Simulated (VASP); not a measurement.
Wanted: the native input for a VASP 6.6.1 run.

| Quantity | Value |
| --- | --- |
| Task | single point |
| Functional | PBE |
| Dispersion | D3(BJ) |
| Potentials or basis | VASP PAW PBE potentials, release 64 (Nb_sv, N, F) |
| Cutoff | 520 eV |
| k mesh | 12 × 12 × 1 |
| Occupations | gaussian, width 0.1 eV |
| Spin | no spin polarisation |
| Dipole correction | yes |
| Further INCAR settings | ALGO = Fast; EDIFF = 1e-06; NBANDS = 30 |

The structure of Nb2NF2 lies in POSCAR:

```
Nb2NF2
1.0
    2.9910000000      0.0000000000      0.0000000000
   -1.4955000000      2.5902819827      0.0000000000
    0.0000000000      0.0000000000     34.0000000000
Nb N F
2 1 2
Direct
    0.3333333333      0.6666666667      0.5278650533
    0.6666666667      0.3333333333      0.4721349467
    0.0000000000      0.0000000000      0.5000000000
    0.6666666667      0.3333333333      0.5640735294
    0.3333333333      0.6666666667      0.4359264706
```

The cell was built by a generator and needn't be a form met in nature.

The input as run:

INCAR

```
PREC     = Accurate       # precision mode
ENCUT    = 520            # plane-wave cutoff, eV
EDIFF    = 1E-6           # SCF threshold, eV
ISMEAR   = 0              # smearing method
SIGMA    = 0.1            # smearing width, eV
LREAL    = F              # projectors in reciprocal space
LASPH    = T              # aspherical terms in the spheres
NELM     = 60             # most SCF steps
ALGO     = Fast           # electronic algorithm
ISIF     = 2              # what is computed and relaxed
LWAVE    = F              # write WAVECAR
LCHARG   = T              # write CHGCAR
LDIPOL   = T            
IDIPOL   = 3            
DIPOL    = 0.5 0.5 0.500
GGA      = PE             # functional
IVDW     = 12             # dispersion correction
LELF     = T              # ELF
LVHAR    = T            
LVACPOTAV= T            
NBANDS   = 30             # bands
```

KPOINTS

```
regular mesh
0
Gamma
  12 12 1
```

Potentials or basis: VASP PAW PBE potentials, release 64 (Nb_sv, N, F).

Launch:

```console
$ cat potpaw_PBE.64/Nb_sv/POTCAR potpaw_PBE.64/N/POTCAR potpaw_PBE.64/F/POTCAR > POTCAR
$ mpirun -np 1 vasp_std > vasp.out
```

Results of the run:

```yaml
Largest_force: 4.444 eV/Å
Band_gap_on_the_k_mesh: none (metal or under the smearing width)
Dispersion_energy_per_atom: -0.281 eV
Work_function_of_the_upper_face: 2.73 eV
Work_function_of_the_lower_face: 2.73 eV
```

Caveat: an odd number of electrons without spin polarisation forces a metal; a magnetic or distorted state may lie lower.

Wall time 6.7 min on 1 thread of Intel(R) Xeon(R) 6975P-C (Granite Rapids) (shared host), peak memory 0.48 GiB.
